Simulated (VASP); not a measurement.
Cost and result of VASP (PAW) for the band gap of CeO$_{2}$ (fluorite). Gaps are without spin-orbit coupling. Each level names its cell: its own relaxed one, PBE's, or the starting one. A gap is the smallest over the k-mesh and a band path; hybrids may have named points in place of the path, and GW has the mesh alone. The cost counts the self-consistent run with its band path or extra points (for GW, with the PBE run and the diagonalisation ahead of it), each on the mesh and cut-off of its row, so the ratios hold those differences too. With r2SCAN it took about 3 core-minutes. Times come from single runs on busy shared machines, so they are rough: good to a factor of about 2.

```csv
level,k-mesh,cut-off (eV),band gap (eV),cost over r2SCAN
LDA (own cell),8×8×8,520,(withheld),(withheld)
r2SCAN (own cell),8×8×8,520,2.17,reference
SCAN (own cell),8×8×8,520,(withheld),(withheld)
```

Problem. Complete the blanks.

Solution. 
- LDA (own cell), band gap (eV): 1.93
- LDA (own cell), cost over r2SCAN: about 1/3
- SCAN (own cell), band gap (eV): 2.24
- SCAN (own cell), cost over r2SCAN: within a factor of 2

Left out are levels that failed, ran on another kind of processor or have no fit band path; at most nine are shown.

The compound is CeO2 in the fluorite structure.
